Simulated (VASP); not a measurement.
## LaS (relaxed from the rock salt structure, space group Fm-3m): computed properties

Level of theory: PBE GGA, VASP's PBE PAW potentials (set 64) (plane waves; VASP).

- space group = Fm-3m (225)
- cell = a = 5.8768 Å, b = 5.8768 Å, c = 5.8768 Å, α = 90.00°, β = 90.00°, γ = 90.00°
- volume per atom = 25.37 Å^3/atom
- density = 5.60 g/cm³

Space group Fm-3m (No. 225); a = 5.8768 Å, b = 5.8768 Å, c = 5.8768 Å, α = 90.00°, β = 90.00°, γ = 90.00°

| atom | site | symmetry | x | y | z |
|---|---|---|---|---|---|
| La | 4a | m-3m | 0.0000 | 0.0000 | 0.0000 |
| S | 4b | m-3m | 0.5000 | 0.5000 | 0.5000 |
(The calculation used a cell of 2 atoms; values per cell refer to that cell.)

The structure was generated: LaS was put into the rock salt type (Fm-3m), which need not be its known phase. It was relaxed first, which changed the volume by -34 %. Symmetry was kept, so distortions that lower it aren't found. The electron count is odd and the run is not spin-polarised, which forces a metal.
